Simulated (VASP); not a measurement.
```yaml
crystal:
  lattice:
    - [0.00000, 2.46769, 2.46769]
    - [2.46769, 0.00000, 2.46769]
    - [2.46769, 2.46769, 0.00000]
  atoms:
    - { symbol: Eu, position: [0.00000, 0.00000, 0.00000] }
    - { symbol: O, position: [0.50000, 0.50000, 0.50000] }
```

Computed with r2SCAN meta-GGA with spin-orbit coupling, VASP's PBE PAW potentials (set 64) (plane waves; VASP). Run with 520 eV cut-off, 8×8×8 Γ-centred mesh, Gaussian smearing of 0.050 eV, potentials Eu_2 O.

The 4f electrons are frozen in the core of the lanthanide potential, so 4f levels, which can set the real gap, and their magnetism are missing.

Task: The job: EuO (rock salt), 2 atoms, r2SCAN+SOC, static run, 520 eV, 8×8×8 Γ-centred mesh. Roughly how much core time does it take on a busy server core?

Result: About 5 core-minutes (one run on a shared machine, a rough figure). It had 29 irreducible k-points, 22 bands, up to 1738 plane waves and 18 electronic steps.

The compound is EuO in the rock salt structure. It was relaxed first, which changed the volume by -11 %.
